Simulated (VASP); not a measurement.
Calculation: r2SCAN meta-GGA, VASP's PBE PAW potentials (set 64) (plane waves; VASP).

Input for VASP

INCAR:
```
PREC = Accurate
NELM = 100
ENCUT = 520
SYSTEM = TlCl
LASPH = .True.
LCHARG = .False.
LWAVE = .False.
LMIXTAU = .True.
EDIFF = 1E-7   # SCF stop (eV)
LREAL = .False.   # projection in real space or not
SIGMA = 0.05   # width (eV)
ISIF = 2   # forces and stress, cell fixed
ISMEAR = 0
METAGGA = R2SCAN
ALGO = Normal   # blocked Davidson
LMAXMIX = 4
```

### POSCAR
```
TlCl
1
    3.7581519733     0.0000000000     0.0000000000
    0.0000000000     3.7581519733     0.0000000000
    0.0000000000     0.0000000000     3.7581519733
Tl Cl
1 1
Direct
  0.0000000000   0.0000000000   0.0000000000
  0.5000000000   0.5000000000   0.5000000000
```

**KPOINTS**
```
K-points
0
G
  7 7 7
0 0 0
```

POTCAR, in this order: Tl_d Cl (PBE.64 set). Program: vasp_std.

Q: What will the output report for the number of irreducible k-points (NKPTS), largest plane-wave count, number of space-group operations, FFT grid (NGX, NGY, NGZ)?

A: 
```
Property                                      Result
--------------------------------------  ------------
number of irreducible k-points (NKPTS)            20
largest plane-wave count                        1440
number of space-group operations                  48
FFT grid (NGX, NGY, NGZ)                28 × 28 × 28
```

The compound is TlCl in the CsCl type structure. This cell is one point of a volume scan, at 0.94 of the reference volume.
